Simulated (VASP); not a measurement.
Data:

```xyz
3
Lattice="0.0000 2.9192 2.9192 2.9192 0.0000 2.9192 2.9192 2.9192 0.0000" Properties=species:S:1:pos:R:3 pbc="T T T"
Pb     0.0000     0.0000     0.0000
F      4.3788     4.3788     4.3788
F      1.4596     1.4596     1.4596
```

The numbers are results of PBE GGA, VASP's PBE PAW potentials (set 64) (plane waves; VASP 6.6.1), not measurements. Numerical set-up: 400 eV cut-off, 10×10×10 Γ-centred mesh, Gaussian smearing of 0.010 eV, potentials Pb_d F.

Problem. Give the electronic dielectric tensor ε∞ (DFPT, local fields included).

Solution. 
```
3.35  0.00  0.00
0.00  3.35  0.00
0.00  0.00  3.35
```

Problem. Give the Born effective charges.

Solution. 
```tsv
atom	Z*xx	Z*yy	Z*zz	mean
Pb1	3.22	3.22	3.22	3.22
F2	-1.61	-1.61	-1.61	-1.61
F3	-1.61	-1.61	-1.61	-1.61
```

Problem. And the static tensor with the ions free?

Solution. 
```
18.9  0.00  0.00
0.00  18.9  0.00
0.00  0.00  18.9
```

Problem. Which frequencies do the optical Γ-point modes have (no LO-TO splitting)?

Solution. 141 (×3), 268 (×3) cm⁻¹.

The structure comes from a computed database's PbF2 entry; how it stands against other phases isn't given here. The cell (cubic, fluorite type) was not relaxed at this level and is smaller than that of real cubic PbF2, which stiffens the polar mode and lowers the static dielectric constant. The run is one of a series of settings (EDIFF = 1E-8, IBRION = 8, LEPSILON = .TRUE., NSW = 1 against the base run), some of them coarse on purpose.
